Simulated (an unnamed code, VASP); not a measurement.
# Mg35Mn in two plane-wave programs, part 2 of 2

One calculation is typed for both programs; each brings its own data sets and cutoff. How far apart do they land? The structure shown is the end of the VASP relaxation below.

VASP 6.6.1 and the unnamed code.

So far: The structure; VASP: relaxation, PBEsol.

### 3. The unnamed code: single point, PBEsol

Level of this step: the unnamed code beside VASP: Kohn-Sham DFT, plane waves, PBEsol (unnamed code).

The unnamed code runs on its default PAW (the set named soft_2) files.

The same cell, functional, mesh and smearing now go to the unnamed code, which takes its cutoff from its data sets.

The input, input.yaml:

```yaml
crystal:
  lattice:
    - [9.55074054, 0.0, 0.0]
    - [-4.77537027, 8.27118393, 0.0]
    - [0.0, 0.0, 10.22094447]
  atoms:
    - { symbol: Mn, position: [3.2e-07, 2.6e-07, 0.99999998], spin: 0.6 }
    - { symbol: Mg, position: [1.1e-07, 0.99999986, 0.50000006] }
    - { symbol: Mg, position: [0.99783704, 0.31755812, 0.99999991] }
    - { symbol: Mg, position: [0.00084929, 0.33118583, 0.50000009] }
    - { symbol: Mg, position: [0.99783281, 0.68027725, 1.5e-07] }
    - { symbol: Mg, position: [0.00084999, 0.66966383, 0.49999997] }
    - { symbol: Mg, position: [0.31972276, 0.00216711, 0.99999997] }
    - { symbol: Mg, position: [0.33033613, 0.99915003, 0.49999997] }
    - { symbol: Mg, position: [0.31972561, 0.31756273, 1.1e-07] }
    - { symbol: Mg, position: [0.33033597, 0.33118557, 0.50000005] }
    - { symbol: Mg, position: [0.33333228, 0.66666784, 0.99999999] }
    - { symbol: Mg, position: [0.33333319, 0.66666676, 0.49999994] }
    - { symbol: Mg, position: [0.68244178, 0.00216304, 1.0e-08] }
    - { symbol: Mg, position: [0.66881416, 0.99915071, 0.5] }
    - { symbol: Mg, position: [0.66666813, 0.33333183, 0.99999998] }
    - { symbol: Mg, position: [0.66666679, 0.33333319, 0.49999998] }
    - { symbol: Mg, position: [0.68243723, 0.68027425, 7.0e-08] }
    - { symbol: Mg, position: [0.66881435, 0.66966397, 0.49999995] }
    - { symbol: Mg, position: [0.10543963, 0.21087594, 0.23778435], spin: 0.6 }
    - { symbol: Mg, position: [0.10543932, 0.21087567, 0.76221605], spin: 0.6 }
    - { symbol: Mg, position: [0.11021009, 0.55510497, 0.24918662] }
    - { symbol: Mg, position: [0.11020988, 0.55510483, 0.75081329] }
    - { symbol: Mg, position: [0.10543721, 0.89456283, 0.2377858], spin: 0.6 }
    - { symbol: Mg, position: [0.10543741, 0.89456262, 0.76221375] }
    - { symbol: Mg, position: [0.44552542, 0.22276219, 0.25120374] }
    - { symbol: Mg, position: [0.44552555, 0.22276225, 0.74879621] }
    - { symbol: Mg, position: [0.44489415, 0.55510586, 0.24918874] }
    - { symbol: Mg, position: [0.4448942, 0.55510582, 0.75081115] }
    - { symbol: Mg, position: [0.44489506, 0.88978994, 0.2491866] }
    - { symbol: Mg, position: [0.44489508, 0.88978999, 0.75081331] }
    - { symbol: Mg, position: [0.77723761, 0.22276241, 0.25120373] }
    - { symbol: Mg, position: [0.77723751, 0.22276242, 0.74879624] }
    - { symbol: Mg, position: [0.77723775, 0.55447448, 0.25120377] }
    - { symbol: Mg, position: [0.7772377, 0.55447446, 0.74879628] }
    - { symbol: Mg, position: [0.78912417, 0.89456047, 0.23778425] }
    - { symbol: Mg, position: [0.78912427, 0.89456067, 0.76221591] }
hamiltonian:
  xc: pbesol
  pseudopotentials: { kind: paw }
magnetization:
  spin_polarized: true
kpoints:
  mp_grid: { grid: [4, 4, 4] }
scf:
  occupations: { method: methfessel_paxton, width: 0.2 }
  n_extra_bands: 16
output:
  forces: true
  eigenvalues: true
  write_density: true
  write_potential: true
  elf: true
  volumetric_format: npy
```

On the command line:

```
> dft run input.yaml --threads 8 --pin off --max-ram 18432MiB --backend cpu --events-out ev --progress --plain --runs-dir out
```

Numbers of over 12 decimals in the logs are rounded to 6 here.

The log of the run:

```text
Warning: the band count 199 (scf.n_extra_bands) hosts the net moment |M| = 2.4000 μB (N_el = 365) but caps the reachable moment at 2·n_bands − N_el = 33.0000 μB, below the 221 bands that the automatic rule leaves for it — a moment growing past the seed, or the majority channel's smearing tail, pins there with fewer empty majority states than that count leaves; raise or omit scf.n_extra_bands unless the cap is intended
scf.n_extra_bands = 16 over 183 filled bands (N_el = 365.0): the run solves 199 bands
Engine: dft, aarch64-unknown-linux-gnu
Pseudopotentials: kind: paw
Pseudopotential: Mn, paw, valence charge 15, recommended cutoff 420 eV (normal), Mn.paw
Pseudopotential: Mg, paw, valence charge 10, recommended cutoff 420 eV (normal), Mg.paw
Functional definition: PBEsol
  exchange = pbesol_x
  correlation = pbesol_c
Crystal: 36 atoms, lattice volume = 807.413 Å³
Basis set: ecut = 420 eV, 15731 PW (Γ), exchange–correlation on 128×128×144 points (8 copies of the dense FFT grid, shifted against one another)
Bands: 199, of which v1, the nominal top of the filled ones, is band 183 counted from 1 (182 counted from 0)
Symmetry: 1 space group operations
Space group: P1 (ITA 1), of the structure as read, at distance tolerance 9.3e-5 Å
Magnetic group: BNS 1.1 (UNI 1), of the structure as read, at distance tolerance 9.3e-5 Å
k-points: 36 of 64 (time reversal used)
Non-local potential: Mn, projectors of the file, l = 0: 3, l = 1: 2, l = 2: 3, l = 3: 1
Non-local potential: Mg, projectors of the file, l = 0: 3, l = 1: 2, l = 2: 1
PAW form: soft (Blöchl's): semilocal exchange-correlation on the pseudo side does not see the compensation charge
PAW frozen core: Mn, regenerated for the run's functional, and the local potential with it (the file was generated under x = pbe(κ = 0.804, μ = 0.219515), c = pbe(β = 0.066725))
PAW frozen core: Mg, regenerated for the run's functional, and the local potential with it (the file was generated under x = pbe(κ = 0.804, μ = 0.219515), c = pbe(β = 0.066725))
PAW one-centre angular grid: Mn, 590 points (default); XC on 64 Gauss nodes
PAW one-centre angular grid: Mg, 110 points (default); XC on 64 Gauss nodes
Initial density: superposition of atomic densities (chi_scale 0.1, normalization cell)
Starting moments: Σ|m| = 2.4 μB on 4 of 36 sites
Initial wavefunctions: pseudopotential atomic-orbital guess
Functional: x = pbesol(κ = 0.804, μ = 0.123457), c = pbesol(β = 0.046)
iter 1 solved again at ethr=2.22e-3 eV; its pass at ethr=3.10e-3 eV (dr2=8.10e0 eV) is discarded
SCF iter   1: F=—  HF=-70789.830273 eV  |F-HF|=—  |Δ(HF+E_count)|=         —  Δρ=4.13e-2 (↑4.13e-2 ↓3.22e-2)  dr2=8.14e0  dr2_m=9.59e0  M=2.980 μB ∫|m|=3.729 μB  β_m=0.30  ethr=2.22e-3  ⟨swp⟩=1.0  Hψ=66402  notcnv=0
Mixer restart at iter 1: flushing history
preconditioner: auto → Kerker (q_TF=auto, 2.390 Å⁻¹)  [metal: Δε(μ)=0.010 eV  Ē_g=3.673 eV  σ=0.200 eV  W_gap=0.03  n_scr=210 (ndim 8)  ℏωp=11.5 eV  f_vac=0.000  D(μ)=18.38/eV (n_scr^D=120)]
spin=Collinear: Kerker preconditioning applied to the charge; magnetization (m = ρ↑ − ρ↓) channel mixes plain (no charge-response kernel on spin).
SCF iter   2: F=—  HF=-70790.027221 eV  |F-HF|=—  |Δ(HF+E_count)|=   1.97e-1  Δρ=2.85e-2 (↑2.85e-2 ↓2.37e-2)  dr2=5.25e0  dr2_m=4.74e0  M=2.994 μB ∫|m|=3.837 μB  β_m=0.65  ethr=2.22e-3  ⟨swp⟩=2.1  Hψ=16108  notcnv=0
SCF iter   3: F=—  HF=-70789.482387 eV  |F-HF|=—  |Δ(HF+E_count)|=   5.45e-1  Δρ=6.01e-3 (↑6.01e-3 ↓2.26e-3)  dr2=8.44e-1  dr2_m=8.12e-2  M=3.175 μB ∫|m|=4.391 μB  β_m=0.62  ethr=1.44e-3  ⟨swp⟩=2.1  Hψ=20158  notcnv=0  defer=178
SCF iter   4: F=—  HF=-70789.157952 eV  |F-HF|=—  |Δ(HF+E_count)|=   3.24e-1  Δρ=4.41e-3 (↑3.27e-3 ↓4.41e-3)  dr2=4.37e-1  dr2_m=9.23e-3  M=3.267 μB ∫|m|=4.705 μB  β_m=0.58  ethr=2.31e-4  ⟨swp⟩=2.3  Hψ=29260  notcnv=0  defer=191
SCF iter   5: F=—  HF=-70789.315199 eV  |F-HF|=—  |Δ(HF+E_count)|=   1.57e-1  Δρ=3.62e-3 (↑8.30e-4 ↓3.62e-3)  dr2=2.09e-1  dr2_m=2.13e-2  M=3.424 μB ∫|m|=4.833 μB  β_m=0.79  ethr=1.20e-4  ⟨swp⟩=2.0  Hψ=28266  notcnv=0  defer=169
SCF iter   6: F=—  HF=-70789.394499 eV  |F-HF|=—  |Δ(HF+E_count)|=   7.93e-2  Δρ=1.90e-3 (↑5.21e-4 ↓1.90e-3)  dr2=8.10e-2  dr2_m=4.16e-3  M=3.522 μB ∫|m|=4.861 μB  β_m=0.89  ethr=5.74e-5  ⟨swp⟩=2.0  Hψ=16457  notcnv=0  defer=175
SCF iter   7: F=—  HF=-70789.405250 eV  |F-HF|=—  |Δ(HF+E_count)|=   1.08e-2  Δρ=1.74e-4 (↑1.74e-4 ↓1.25e-4)  dr2=5.48e-4  dr2_m=7.42e-5  M=3.550 μB ∫|m|=4.845 μB  β_m=0.95  ethr=2.22e-5  ⟨swp⟩=2.0  Hψ=18143  notcnv=0  defer=175
SCF iter   8: F=—  HF=-70789.405073 eV  |F-HF|=—  |Δ(HF+E_count)|=   1.78e-4  Δρ=1.66e-4 (↑3.18e-5 ↓1.66e-4)  dr2=3.29e-4  dr2_m=6.19e-5  M=3.547 μB ∫|m|=4.846 μB  β_m=0.97  ethr=1.50e-7  ⟨swp⟩=2.1  Hψ=25647  notcnv=0  defer=175
SCF iter   9: F=—  HF=-70789.227769 eV  |F-HF|=—  |Δ(HF+E_count)|=         —  Δρ=6.38e-4 (↑6.62e-5 ↓6.38e-4)  dr2=6.90e-3  dr2_m=7.96e-4  M=3.611 μB ∫|m|=4.905 μB  β_m=0.97  ethr=9.02e-8  ⟨swp⟩=2.0  Hψ=16676  notcnv=0  defer=175
Mixer restart at iter 9: flushing history
iteration 9: the input's own smearing fills from here on; a Gaussian of 0.2 eV has filled iterations ahead of it
SCF iter  10: F=—  HF=-70789.234912 eV  |F-HF|=—  |Δ(HF+E_count)|=   7.14e-3  S|Δr|=    0.00e0  Δρ=2.39e-3 (↑1.17e-3 ↓2.39e-3)  dr2=1.50e-1  dr2_m=3.06e-3  M=3.532 μB ∫|m|=4.839 μB  β_m=0.34  ethr=9.02e-8  ⟨swp⟩=3.5  Hψ=29767  notcnv=0  defer=175  recentre
SCF iter  11: F=—  HF=-70789.227769 eV  |F-HF|=—  |Δ(HF+E_count)|=   7.14e-3  S|Δr|=    0.00e0  Δρ=5.42e-4 (↑5.76e-5 ↓5.42e-4)  dr2=5.41e-3  dr2_m=5.03e-4  M=3.617 μB ∫|m|=4.909 μB  β_m=0.18  ethr=9.02e-8  ⟨swp⟩=3.4  Hψ=29694  notcnv=0  defer=175
SCF iter  12: F=—  HF=-70789.227590 eV  |F-HF|=—  |Δ(HF+E_count)|=   1.80e-4  S|Δr|=    0.00e0  Δρ=1.31e-4 (↑1.31e-4 ↓1.12e-4)  dr2=1.73e-4  dr2_m=9.70e-5  M=3.609 μB ∫|m|=4.903 μB  β_m=0.32  ethr=9.02e-8  ⟨swp⟩=2.0  Hψ=29349  notcnv=0  defer=148
SCF iter  13: F=—  HF=-70789.227614 eV  |F-HF|=—  |Δ(HF+E_count)|=   2.43e-5  S|Δr|=    0.00e0  Δρ=3.01e-5 (↑3.01e-5 ↓2.55e-5)  dr2=2.66e-5  dr2_m=4.56e-7  M=3.620 μB ∫|m|=4.912 μB  β_m=0.71  ethr=4.75e-8  ⟨swp⟩=2.0  Hψ=26202  notcnv=0  defer=148
SCF iter  14: F=—  HF=-70789.227582 eV  |F-HF|=—  |Δ(HF+E_count)|=   3.21e-5  S|Δr|=    0.00e0  Δρ=1.13e-5 (↑4.67e-6 ↓1.13e-5)  dr2=2.80e-6  dr2_m=2.09e-7  M=3.623 μB ∫|m|=4.914 μB  β_m=0.86  ethr=7.28e-9  ⟨swp⟩=2.0  Hψ=24987  notcnv=0  defer=148
SCF iter  15: F=—  HF=-70789.227582 eV  |F-HF|=—  |Δ(HF+E_count)|=   1.97e-7  S|Δr|=    0.00e0  Δρ=6.73e-6 (↑5.47e-6 ↓6.73e-6)  dr2=2.06e-6  dr2_m=9.56e-9  M=3.624 μB ∫|m|=4.915 μB  β_m=0.84  ethr=7.67e-10  ⟨swp⟩=2.0  Hψ=27546  notcnv=0  defer=148
SCF iter  16: F=—  HF=-70789.227582 eV  |F-HF|=—  |Δ(HF+E_count)|=   7.85e-8  S|Δr|=    0.00e0  Δρ=3.42e-6 (↑2.33e-6 ↓3.42e-6)  dr2=4.05e-7  dr2_m=3.33e-9  M=3.624 μB ∫|m|=4.915 μB  β_m=0.87  ethr=5.65e-10  ⟨swp⟩=1.4  Hψ=14286  notcnv=0  defer=148
SCF iter  17: F=-70789.227582 eV  HF=-70789.227582 eV  |F-HF|=3.57e-8  |Δ(HF+E_count)|=   2.23e-8  S|Δr|=    0.00e0  Δρ=1.06e-6 (↑5.98e-7 ↓1.06e-6)  dr2=3.83e-8  dr2_m=4.74e-10  M=3.624 μB ∫|m|=4.914 μB  ethr=2.74e-11  ⟨swp⟩=11.4  Hψ=112172  notcnv=0
SCF 1 converged in 17 iterations: F = -70789.227582 eV  dr2 = 3.83e-8
  greatest PAW one-centre occupation: 1.002 electrons in one spin orbital (limit 2), on the Mn atom at site 0 (counted from 0), in its partial waves of l = 1
this state was not tested for a lower state beside it, because cold or Methfessel-Paxton smearing, or corrected tetrahedra, fill the levels in a way that the test cannot read (fill_not_monotonic; see scf.lower_state_search)
SCF converged after 17 iterations
Magnetization: 3.6240 μB (184.3120 up, 180.6880 down)
Absolute magnetization: 4.9210 μB (∫|ρ↑−ρ↓|, with the PAW one-centre terms)
Spin contamination: 1.0660 ħ² per cell (⟨S²⟩ above its minimum at these occupations)
Per-site moments (μB) at R_I (Å): [(3.676082, 1.233984), (0.00895432, 1.303095), (-0.015341, 1.240803), (-0.00403768, 1.297135), (-0.015341, 1.240811), (-0.00403767, 1.297136), (-0.015341, 1.240811), (-0.00403769, 1.297136), (-0.015341, 1.240807), (-0.00403783, 1.297138), (-0.00764602, 1.297417), (0.00651932, 1.302970), (-0.015341, 1.240804), (-0.00403768, 1.297135), (0.00971942, 1.300376), (0.00589004, 1.292127), (- [...]
Free energy (F): -70789.227582 eV
Harris-Foulkes:  -70789.227582 eV  (|F-HF|=3.57e-8)
Internal energy: -70789.213008 eV  (E = F + TS)
E sigma→0 (E₀):  -70789.223938 eV
Entropy (-TS):   -0.014573 eV (-0.405 meV/atom)
Fermi energy:    5.819564 eV
Step filling:    the computed levels leave a gap of 0.0000 eV = 0.0 smearing widths at the electron count; against every level under it full and every level over it empty, smearing changes F+E_penalty+E_count by -4.864 meV and its σ→0 estimate by -1.221 meV
--- Per-component energies (eV) ---
  E_band       = -12742.181099
  E_kinetic    = 2923.871117
  E_local      = -59343.687419  (includes V_loc(G=0)·N_el)
  E_nonlocal   = 3621.838083
  E_hartree    = 21359.498417
  E_xc         = -1096.193190
  E_vxc        = -1419.883736  (∫ρ·V_xc dr)
  E_paw        = -11118.248931  (= ΣΔE_a)
  E_vpaw       = -1243.304528  (= ΣTr[D̂ρ^β])
  E_aug_tail   = -0.000092  (compensation charges beyond the density's cutoff)
  E_ewald      = -27138.520822
  E_core_change = 2.229830  (= ΣΔE_core)
  E_smearing   = -0.014573  (= −TS)
  E_closure    = -0.000000  (closes the sum)
  Σ components = -70789.227582   (vs F -70789.227582, Δ=0.00e0)
--- Forces (eV/Å), atoms counted from 1 ---
  atom   1  Mn    -0.00000260    -0.00000827     0.00000150
  atom   2  Mg    -0.00001965     0.00001120    -0.00000122
  atom   3  Mg    -0.11710283     0.23841056     0.00000601
  atom   4  Mg     0.01005290     0.02278500    -0.00000208
  atom   5  Mg     0.14798603    -0.22054314    -0.00000788
  atom   6  Mg     0.02474337    -0.00270767    -0.00000107
  atom   7  Mg     0.26498901    -0.01788609    -0.00000249
  atom   8  Mg     0.01471827    -0.02007606    -0.00000175
  atom   9  Mg     0.11707778     0.23838701    -0.00000272
  atom  10  Mg    -0.01003007     0.02278092    -0.00000002
  atom  11  Mg     0.00001037    -0.00000780    -0.00000234
  atom  12  Mg    -0.00000862     0.00000565     0.00000136
  atom  13  Mg    -0.26501606    -0.01779418     0.00000084
  atom  14  Mg    -0.01470651    -0.02009928    -0.00000029
  atom  15  Mg    -0.00002745     0.00001656     0.00000128
  atom  16  Mg    -0.00000601     0.00000364    -0.00000039
  atom  17  Mg    -0.14791148    -0.22057921    -0.00000212
  atom  18  Mg    -0.02474256    -0.00270321     0.00000180
  atom  19  Mg    -0.00004161     0.17794230     0.20604855
  atom  20  Mg    -0.00003147     0.17794675    -0.20605804
  atom  21  Mg    -0.00223713    -0.00128327    -0.03780136
  atom  22  Mg    -0.00223262    -0.00128032     0.03780432
  atom  23  Mg     0.15416201    -0.08900499     0.20600057
  atom  24  Mg     0.15415496    -0.08900346    -0.20598669
[...]
atom  29  Mg    -0.00000789     0.00257867    -0.03780027
  atom  30  Mg    -0.00000659     0.00257569     0.03780170
  atom  31  Mg     0.00775856    -0.00447885     0.00292285
  atom  32  Mg     0.00775908    -0.00447975    -0.00292235
  atom  33  Mg    -0.00002312     0.00892710     0.00292748
  atom  34  Mg    -0.00002256     0.00893045    -0.00292789
  atom  35  Mg    -0.15412272    -0.08893686     0.20604813
  atom  36  Mg    -0.15412135    -0.08894543    -0.20605133
  max |Σ_I F_I| component: 8.71e-8 eV/Å
--- Band table (eV; the first three rows and the last of 72) ---
  k-point 0 ↑: bands = [... 179 lower, 6.1203, 6.1480, 6.1480, 6.1737, 6.2646, 6.3017, 6.3017, 6.3735, ... 12 higher]
  k-point 1 ↑: bands = [... 179 lower, 5.3755, 5.3918, 5.4595, 5.4595, 5.8093, 5.9179, 5.9369, 5.9369, ... 12 higher]
  k-point 2 ↑: bands = [... 179 lower, 5.5445, 5.5702, 5.5937, 5.5937, 5.5988, 5.5988, 5.5988, 5.6268, ... 12 higher]
  k-point 35 ↓: bands = [... 179 lower, 5.6278, 5.9651, 5.9700, 5.9868, 6.0230, 6.3024, 6.3580, 6.3834, ... 12 higher]
```

The job ended after 15 min (8 threads of Arm Neoverse N1, shared host; peak memory 11 GiB; 1.9 h of CPU time).

The column dr2 measures how far the density is from self-consistency, as an energy; F and HF (Harris–Foulkes) agree once it is small.

### 4. Side by side

Known differences besides the potentials themselves: the data sets hold 365 valence electrons in the unnamed code (default PAW (the set named soft_2) files) and 77 in VASP; the cutoff is 420 eV in the unnamed code and 300 eV in VASP (PREC = Normal, projectors in real space); the unnamed code makes its cores anew for this functional, VASP keeps those of its PBE data sets; site moments are counted in spheres of each program's own size. Total energies have different zeros and are not compared.

The two programs side by side:

```
          quantity  unnamed  VASP  difference
 total moment (μB)    3.62  0.00       +3.62
moment on Mn1 (μB)    3.68  0.00       +3.68
```

At this near-relaxed geometry the largest component of a force difference is 259 meV/Å. By their total or site moments the two runs ended in different magnetic states; the other differences may follow from that, so they don't measure the programs' precision.

### 5. What the set-up changes

Further runs change the set-up of one program: the unnamed code's method, potentials or start, or VASP's data sets, cutoff or form of LDA. The table gives the unnamed code less VASP for each quantity, since a change that brings one quantity closer may part another.

```
                                                                                             run  r.m.s. force difference (meV/Å)  total moment (μB)
                                                                                        as above                               88                3.6
a start from the moments at which VASP ended, with the unnamed code's search for lower states switched off                               88                3.6
                                                                            cores kept as stored                               88                3.6
                                                        unnamed's larger PAW set (cutoff 780 eV)                               88                3.6
```

Wall times of the further runs, in the table's order: the unnamed code 3.2 min, the unnamed code 15 min and the unnamed code 46 min, on 8 threads of Arm Neoverse N1, shared host.

### 6. Results

```yaml
difference_in_total_moment_single_point_pbesol: 3.6 μB
r_m_s_force_difference_single_point_pbesol: 88 meV/Å
```

**Reading.** The r.m.s. force difference is 88 meV/Å (single point, PBEsol), beyond the 12 meV/Å picked in this series as the mark of a large difference. The runs of the single point, PBEsol pair ended with unlike moments, so it says little about numerical agreement. By the marks of this series, far apart in the single point, PBEsol pair: the r.m.s. force difference, 88 meV/Å. For single point, PBEsol, no further run moves any of the tabulated differences by more than a quarter of its size. 1 further run of this series is not shown here. How closely two codes agree says nothing of how well the functional describes the real material.

[Lines on the potential files, build, host, timing and source positions are cut from VASP's logs without a mark.]

[Logs are printed without paths, hosts, clocks, repeated set-up lines and the standing remarks that a program may print on its own settings, such as how far it seeks lower states.]

[Hosts, paths, dates, database ids (printed as entryN), source tags and the programs' standing remarks are cut or masked in the printed files.]
